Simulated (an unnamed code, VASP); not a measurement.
## RbSb2P2: VASP beside the unnamed code

```
Rb Sb P
1.0
     4.28057    0.00000    0.00000
     0.00000    4.28057    0.00000
     0.00000    0.00000    4.56194
Rb Sb P
1 2 2
Direct
  0.00000 0.00000 0.50000
  0.50000 0.00000 0.00000
  0.00000 0.50000 0.00000
  0.50000 0.50000 0.25887
  0.50000 0.50000 0.74113
```

Alike in both runs: task relaxation of cell and atoms; functional PBE; k mesh 4 × 4 × 4; occupations gaussian, width 0.1 eV; no spin polarisation.

|  | VASP | unnamed code |
| --- | --- | --- |
| version | VASP 6.6.1 | unnamed code |
| potentials or method | VASP PAW PBE potentials, release 64 (Rb_sv, Sb, P) | scalar-relativistic, plane waves, PAW |
| plane-wave cutoff (eV) | 600 | 420 |
| valence electrons in the cell | 29 | 49 |

|  | VASP | unnamed code | unnamed code less VASP |
| --- | --- | --- | --- |
| gap on the k mesh at the Fermi level, each at its own relaxed structure (eV) | none | none | - |
| relaxed volume (Å³/atom) | 26.71 | 26.65 | -0.064 |
| relaxed cell length with the largest relative difference (Å) | 5.440 | 5.503 | +0.0630 |
| energy change over the relaxation (meV/atom) | -1272 | -1263 | +8.7 |

A gap of «none» marks a metal or a gap that the smearing closes. The two sets of potentials don't hold the same shells in valence.

Caveats: the k mesh is coarse (spacing up to 0.37 Å⁻¹), so the values aren't converged; the volume moved by over 15 %. Spin-orbit coupling is left out, which matters for the levels of Sb.

Run times:

|  | VASP | unnamed code |
| --- | --- | --- |
| wall time | not given | 42 s |
| run on | 1 core | 1 thread |
| processor | Intel Xeon Platinum 8488C (Sapphire Rapids) | Arm Neoverse V2 |
| launch command | `mpirun -np 1 vasp_std > vasp.out` | `dft run input.yaml --threads 1 --pin off --max-ram 2048MiB --backend cpu --events-out ev --progress --plain --runs-dir out` |

Each run was timed once on a shared host, so it is rough. The unnamed code's time covers its whole relaxation, of 13 steps. The unnamed code was a development build.
